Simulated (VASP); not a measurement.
Here is the system:

```
CELL_PARAMETERS angstrom
      0.00000     3.27276     3.27276
      3.27276     0.00000     3.27276
      3.27276     3.27276     0.00000
ATOMIC_POSITIONS crystal
  Cd 0.00000 0.00000 0.00000
  Te 0.25000 0.25000 0.25000
```

Calculation: r2SCAN meta-GGA, VASP's PBE PAW potentials (set 64) (plane waves; VASP). Run with 480 eV cut-off, 8×8×8 Γ-centred mesh, Gaussian smearing of 0.050 eV, potentials Cd Te.

Unless said otherwise, spin-orbit coupling is left out, though it shifts the bands of the heavy elements here.

Each row applies one change to this cell, which was relaxed at other settings and keeps the small stress of the first row; at a fixed cut-off the stress holds a Pulay part, so it need not integrate to ΔE exactly. Stress is in GPa, positive when the cell is compressed; gaps are those on the k-mesh, and 0.00 means metallic.

```
change                                    ΔE (meV/atom)    σxx    σyy    σzz  largest shear component, with its sign (GPa)  gap (eV)
----------------------------------------  -------------  -----  -----  -----  --------------------------------------------  --------
none                                                0.0   0.32   0.32   0.32                                          0.00      1.18
biaxial strain of +0.5 % in the xy plane           -0.3  -0.12  -0.12  -0.04                                          0.00      1.13
biaxial strain of -0.5 % in the xy plane            1.2   0.77   0.77   0.68                                          0.00      1.20
biaxial strain of +1.0 % in the xy plane            0.4  -0.54  -0.54  -0.37                                          0.00      1.09
biaxial strain of -1.0 % in the xy plane            3.5   1.25   1.25   1.08                                          0.00      1.23
biaxial strain of +1.5 % in the xy plane            2.0  -0.94  -0.94  -0.69                                          0.00      1.05
biaxial strain of -1.5 % in the xy plane            6.7   1.74   1.74   1.50                                          0.00      1.26
biaxial strain of +2.0 % in the xy plane              ?      ?      ?      ?                                             ?         ?
biaxial strain of -2.0 % in the xy plane           11.1   2.27   2.27   1.94                                          0.00      1.28
biaxial strain of +2.5 % in the xy plane            7.8  -1.68  -1.68  -1.26                                          0.00      0.97
biaxial strain of -2.5 % in the xy plane           16.6   2.81   2.81   2.41                                          0.00      1.31
biaxial strain of +3.0 % in the xy plane           11.9  -2.03  -2.03  -1.52                                          0.00      0.93
biaxial strain of -3.0 % in the xy plane              ?      ?      ?      ?                                             ?         ?
```

**Question.** Fill in the missing entries.

**Answer.** 
- biaxial strain of -3.0 % in the xy plane, ΔE (meV/atom): 23.2
- biaxial strain of -3.0 % in the xy plane, σxx: 3.39
- biaxial strain of -3.0 % in the xy plane, σyy: 3.39
- biaxial strain of -3.0 % in the xy plane, σzz: 2.91
- biaxial strain of -3.0 % in the xy plane, largest shear component, with its sign (GPa): 0.00
- biaxial strain of -3.0 % in the xy plane, gap (eV): 1.34
- biaxial strain of +2.0 % in the xy plane, ΔE (meV/atom): 4.5
- biaxial strain of +2.0 % in the xy plane, σxx: -1.32
- biaxial strain of +2.0 % in the xy plane, σyy: -1.32
- biaxial strain of +2.0 % in the xy plane, σzz: -0.98
- biaxial strain of +2.0 % in the xy plane, largest shear component, with its sign (GPa): 0.00
- biaxial strain of +2.0 % in the xy plane, gap (eV): 1.01

Failed runs are left out, and for metals the shear rows, which the mesh's noise covers.

The compound is CdTe in the zinc blende structure.
